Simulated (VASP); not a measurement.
# CuF2 (P4_2/mnm) in VASP: settings compared

The runs below take CuF2 through single point, with PBE+D4+U, PBE+D3(BJ)+U.

Everything below comes from runs of VASP 6.6.1. Logs are shortened: lines on timing, memory, paths and dates and some standing lists are left out, and cuts for length are marked.

## Step 1: The cell of the first run

The structure is tetragonal, space group P4_2/mnm (No. 136). Conventional cell: a = 5.095 Å, b = 5.095 Å, c = 2.934 Å, α = 90.00°, β = 90.00°, γ = 90.00°. Cu (site symmetry mmm) has 6 F at 1.94 to 2.33 Å within 2.6 Å. Within 2.6 Å of F (site symmetry m2m) lie 3 Cu at 1.94 to 2.33 Å and 1 F at 2.55 Å.

## Step 2: Single point, PBE+D4+U, collinear spin

Contents of INCAR:

```
PREC = Accurate
ENCUT = 600
EDIFF = 1E-6
ISMEAR = 0
SIGMA = 0.0826
LREAL = False
LASPH = True
NELM = 200
ALGO = Normal
ISIF = 2
LWAVE = False
LCHARG = True
ISPIN = 2
MAGMOM = 0.7 0.7 0 0 0 0
LORBIT = 11
LMAXMIX = 4
LDAU = True
LDAUTYPE = 2
LDAUL = 2 -1
LDAUU = 2.61 0
LDAUJ = 0 0
LDAUPRINT = 1
GGA = PE
IVDW = 13
LELF = True
LVHAR = True
NBANDS = 38
GGA_COMPAT = False
```

Contents of KPOINTS:

```
Automatic mesh
0
Gamma
  4 4 6
```

Contents of POSCAR:

```
CuF2
1.0
    5.0948850509      0.0000000000      0.0000000000
    0.0000000000      5.0948850509      0.0000000000
    0.0000000000      0.0000000000      2.9342675360
Cu F
2 4
Direct
    0.0000000000      0.0000000000      0.0000000000
    0.5000000000      0.5000000000      0.5000000000
    0.3230094058      0.3230094058      0.0000000000
    0.6769905942      0.6769905942      0.0000000000
    0.8230094058      0.1769905942      0.5000000000
    0.1769905942      0.8230094058      0.5000000000
```

Potentials or basis: VASP PAW PBE potentials, release 64 (Cu, F).

Launch:

```sh
$ cat potpaw_PBE.64/Cu/POTCAR potpaw_PBE.64/F/POTCAR > POTCAR
$ mpirun -np 1 vasp_std > vasp.out
```

OUTCAR:

```text
PREC = Accurate
   ENCUT = 600
   EDIFF = 1E-6
   ISMEAR = 0
   LREAL = False
   LASPH = True
   NELM = 200
   ISIF = 2
   ISPIN = 2
   LORBIT = 11
   GGA = PE
   IVDW = 13

 ion  position               nearest neighbor table
   1  0.000  0.000  0.000-   5 1.94   6 1.94   5 1.94   6 1.94   3 2.33   4 2.33
   2  0.500  0.500  0.500-   3 1.94   4 1.94   3 1.94   4 1.94   5 2.33   6 2.33
   3  0.323  0.323  0.000-   2 1.94   2 1.94   1 2.33
   4  0.677  0.677  0.000-   2 1.94   2 1.94   1 2.33
   5  0.823  0.177  0.500-   1 1.94   1 1.94   2 2.33
   6  0.177  0.823  0.500-   1 1.94   1 1.94   2 2.33

  LATTYP: Found a simple tetragonal cell.
 ALAT       =     5.0948850509
 C/A-ratio  =     0.5759241880

  Lattice vectors:

 A1 = (   5.0948850509,   0.0000000000,   0.0000000000)
 A2 = (   0.0000000000,   5.0948850509,   0.0000000000)
 A3 = (   0.0000000000,   0.0000000000,   2.9342675360)

Analysis of symmetry for initial positions (statically):
=====================================================================
 Subroutine PRICEL returns:
 Original cell was already a primitive cell.

 Routine SETGRP: Setting up the symmetry group for a
 simple tetragonal supercell.

 Subroutine GETGRP returns: Found 16 space group operations
 (whereof  8 operations were pure point group operations)
 out of a pool of 16 trial point group operations.

The static configuration has the point symmetry D_2h.
 The point group associated with its full space group is D_4h.

Analysis of symmetry for dynamics (positions and initial velocities):
=====================================================================
 Subroutine PRICEL returns:
 Original cell was already a primitive cell.

 Routine SETGRP: Setting up the symmetry group for a
 simple tetragonal supercell.

 Subroutine GETGRP returns: Found 16 space group operations
 (whereof  8 operations were pure point group operations)
 out of a pool of 16 trial point group operations.

The dynamic configuration has the point symmetry D_2h.
 The point group associated with its full space group is D_4h.

Analysis of structural, dynamic, and magnetic symmetry:
=====================================================================
 Subroutine PRICEL returns:
 Original cell was already a primitive cell.

 Routine SETGRP: Setting up the symmetry group for a
 simple tetragonal supercell.

 Subroutine GETGRP returns: Found 16 space group operations
 (whereof  8 operations were pure point group operations)
[... 218 lines left out ...]

 number of electron      49.9999941 magnetization       2.0000054

 Free energy of the ion-electron system (eV)
  ---------------------------------------------------
  ext. energy  EPLUGINS =         0.00000000
  ---------------------------------------------------
  free energy    TOTEN  =       -22.66201697 eV

  energy without entropy =      -22.66201697  energy(sigma->0) =      -22.66201697

 E-fermi :   0.3719     XC(G=0):  -9.6284

 val. band max:        0.0407778296   @ k =   0.0000   0.0000   0.0000
 cond. band min:       1.5143836208   @ k =   0.5000   0.5000   0.5000
 fundamental gap:      1.4736057911
 Fermi energy:         0.3719233119

 spin component 1

 k-point     1 :       0.0000    0.0000    0.0000
  band No.  band energies     occupation
      1     -22.3833      1.00000
      2     -21.9382      1.00000
      3     -21.7190      1.00000
      4     -21.7190      1.00000
      5      -6.2206      1.00000
      6      -5.8714      1.00000
[... 949 lines left out ...]
     36      16.7354      0.00000
     37      17.8008      0.00000
 Fermi energy:         0.3719233119

 spin component 2

 k-point     1 :       0.0000    0.0000    0.0000
  band No.  band energies     occupation
      1     -22.1760      1.00000
      2     -21.7210      1.00000
      3     -21.5017      1.00000
      4     -21.5017      1.00000
      5      -6.0333      1.00000
      6      -5.2791      1.00000
[... 949 lines left out ...]
     36      16.8202      0.00000
     37      17.8236      0.00000
 [bands above 37 left out]

------------------------ aborting loop because EDIFF is reached ----------------------------------------

  DFT-D4 for vdW energy calculation

  Edisp (eV):   -0.88600

  FORCE on cell =-STRESS in cart. coord.  units (eV):
  Direction    XX          YY          ZZ          XY          YZ          ZX
  --------------------------------------------------------------------------------------
  -------------------------------------------------------------------------------------
  Total      -0.57763    -0.57763    -0.52612     0.00000     0.00000     0.00000
  in kB     -12.15046   -12.15046   -11.06683     0.00000     0.00000     0.00000
  external pressure =      -11.79 kB  Pullay stress =        0.00 kB

 VOLUME and BASIS-vectors are now :
 -----------------------------------------------------------------------------
  energy-cutoff  :      600.00
  volume of cell :       76.17
      direct lattice vectors                 reciprocal lattice vectors
     5.094885051  0.000000000  0.000000000     0.196275282  0.000000000  0.000000000
     0.000000000  5.094885051  0.000000000     0.000000000  0.196275282  0.000000000
     0.000000000  0.000000000  2.934267536     0.000000000  0.000000000  0.340800553

 POSITION                                       TOTAL-FORCE (eV/Angst)
 -----------------------------------------------------------------------------------
      0.00000      0.00000      0.00000         0.000000      0.000000      0.000000
      2.54744      2.54744      1.46713         0.000000      0.000000      0.000000
      1.64570      1.64570      0.00000         0.003980      0.003980     -0.000000
      3.44919      3.44919      0.00000        -0.003980     -0.003980      0.000000
      4.19314      0.90175      1.46713         0.003980     -0.003980      0.000000
      0.90175      4.19314      1.46713        -0.003980      0.003980      0.000000
 -----------------------------------------------------------------------------------
    total drift:                                0.000000     -0.000000     -0.000000

  FREE ENERGIE OF THE ION-ELECTRON SYSTEM (eV)
  ---------------------------------------------------
  free  energy   TOTEN  =       -23.5480216078 eV

  energy  without entropy=      -23.5480216078  energy(sigma->0) =      -23.54802161

 total charge

# of ion       s       p       d       tot
------------------------------------------
    1        0.290   0.313   9.074   9.676
    2        0.290   0.313   9.074   9.676
    3        1.732   4.341   0.000   6.074
    4        1.732   4.341   0.000   6.074
    5        1.732   4.341   0.000   6.074
    6        1.732   4.341   0.000   6.074
--------------------------------------------------
tot          7.509  17.991  18.148  43.647

 magnetization (x)

# of ion       s       p       d       tot
------------------------------------------
    1       -0.003  -0.000   0.768   0.765
    2       -0.003  -0.000   0.768   0.765
    3        0.003   0.107   0.000   0.110
    4        0.003   0.107   0.000   0.110
    5        0.003   0.107   0.000   0.110
    6        0.003   0.107   0.000   0.110
--------------------------------------------------
tot          0.006   0.428   1.535   1.969
```

Wall time 1.8 min (1 thread of Oxide Virtual Turin-like, shared host); peak memory 0.27 GiB.

Results:

| Item | Value |
| --- | --- |
| Free energy | -23.5480 eV |
| Pressure | -1.2 GPa |
| Largest force | 0.006 eV/Å |
| Band gap on the k mesh | 1.47 eV (least direct gap 1.87 eV) |
| Net moment | 2.00 μB per cell |
| Site moments | Cu +0.77; F +0.11 μB |
| Valence electrons inside the program's atomic spheres | Cu 9.68; F 6.07 |
| Dispersion energy per atom | -0.148 eV |

Forces in eV/Å, atoms in the order of the input:
```
Cu   0.000  0.000  0.000
Cu   0.000  0.000  0.000
F    0.004  0.004  0.000
F   -0.004 -0.004  0.000
F    0.004 -0.004  0.000
F   -0.004  0.004  0.000
```

Stress tensor (GPa, compression positive):
```
-1.22  0.00  0.00
 0.00 -1.22  0.00
 0.00  0.00 -1.11
```

Eigenvalues of the final occupation matrices:
```csv
site,spin,trace,eigenvalues
site 1 d,1,4.93,0.97 0.98 0.98 0.98 1.02
site 1 d,2,4.16,0.27 0.97 0.97 0.97 0.98
site 2 d,1,4.93,0.97 0.98 0.98 0.98 1.02
site 2 d,2,4.16,0.27 0.97 0.97 0.97 0.98
```

## Step 3: Single point, PBE+D3(BJ)+U, collinear spin

This run uses another cell than the first one, of 12.76 Å³/atom.

Contents of INCAR:

```
ALGO = Normal
EDIFF = 1E-6
ENCUT = 600
GGA = PE
GGA_COMPAT = False
ISIF = 2
ISMEAR = 0
ISPIN = 2
IVDW = 12
LASPH = True
LCHARG = False
LDAU = True
LDAUJ = 0 0
LDAUL = 2 -1
LDAUPRINT = 1
LDAUTYPE = 2
LDAUU = 2.61 0
LMAXMIX = 4
LORBIT = 11
LREAL = False
LWAVE = False
MAGMOM = 0.7 0.7 0 0 0 0
NBANDS = 38
NELM = 200
PREC = Accurate
SIGMA = 0.0826
```

Contents of KPOINTS:

```
k-points
0
Gamma
  4 4 6
```

Contents of POSCAR:

```
CuF2
1.0
    5.1087208024      0.0000000000      0.0000000000
    0.0000000000      5.1087208024      0.0000000000
    0.0000000000      0.0000000000      2.9340346930
Cu F
2 4
Direct
    0.0000000000      0.0000000000      0.0000000000
    0.5000000000      0.5000000000      0.5000000000
    0.3234104072      0.3234104072      0.0000000000
    0.6765895928      0.6765895928      0.0000000000
    0.8234104072      0.1765895928      0.5000000000
    0.1765895928      0.8234104072      0.5000000000
```

Potentials or basis: VASP PAW PBE potentials, release 64 (Cu, F).

Launch:

```sh
$ cat potpaw_PBE.64/Cu/POTCAR potpaw_PBE.64/F/POTCAR > POTCAR
$ mpirun -np 1 vasp_std > vasp.out
```

It took 2 min on 1 thread of Oxide Virtual Turin-like, shared host; peak memory 0.28 GiB.

Results (log left out):

```yaml
Free_energy: -23.4375 eV
Pressure: -1.3 GPa
Largest_force: 0.008 eV/Å
Band_gap_on_the_k_mesh: 1.50 eV (least direct gap 1.89 eV)
Net_moment: 2.00 μB per cell
Site_moments: Cu +0.76; F +0.11 μB
Valence_electrons_inside_the_program's_atomic_spheres: Cu 9.68; F 6.07
Dispersion_energy_per_atom: -0.129 eV
```

Forces on the atoms (eV/Å):
```
Cu   0.000  0.000  0.000
Cu   0.000  0.000  0.000
F    0.005  0.005  0.000
F   -0.005 -0.005  0.000
F    0.005 -0.005  0.000
F   -0.005  0.005  0.000
```

Stress tensor (GPa, compression positive):
```
-1.36  0.00  0.00
 0.00 -1.36  0.00
 0.00  0.00 -1.27
```

Levels at points of the mesh, in eV from the valence-band top:
Spin up:
```
           k point  band 24  band 25  band 26  band 27  band 28  band 29
(0.00, 0.00, 0.00)    -0.66    -0.66    -0.53     3.96     9.20     9.56
(0.50, 0.00, 0.00)    -0.99    -0.68    -0.68     5.97     5.97    10.57
(0.50, 0.50, 0.00)    -1.29    -0.66    -0.66     6.85     6.85     8.56
(0.00, 0.00, 0.50)    -1.31    -1.24    -1.24     8.98     8.98    11.64
(0.50, 0.00, 0.50)    -1.24    -0.49    -0.49     9.42     9.42    10.09
(0.50, 0.50, 0.50)    -1.32    -1.24    -1.24     9.05     9.05    10.66
```
Spin down:
```
           k point  band 22  band 23  band 24  band 25  band 26  band 27
(0.00, 0.00, 0.00)    -1.06    -0.92     0.00     1.97     1.97     4.07
(0.50, 0.00, 0.00)    -1.00    -0.45    -0.45     1.96     1.96     6.09
(0.50, 0.50, 0.00)    -0.92    -0.86    -0.86     1.97     1.97     7.02
(0.00, 0.00, 0.50)    -0.87    -0.78    -0.78     1.51     1.51     9.16
(0.50, 0.00, 0.50)    -0.87    -0.73    -0.73     1.64     1.64     9.63
(0.50, 0.50, 0.50)    -0.95    -0.64    -0.64     1.50     1.50     9.22
```

Eigenvalues of the final occupation matrices:
```tsv
site	spin	trace	eigenvalues
site 1 d	1	4.93	0.97 0.98 0.98 0.98 1.02
site 1 d	2	4.16	0.27 0.97 0.97 0.97 0.98
site 2 d	1	4.93	0.97 0.98 0.98 0.98 1.02
site 2 d	2	4.16	0.27 0.97 0.97 0.97 0.98
```

Caveat: three body term missing.
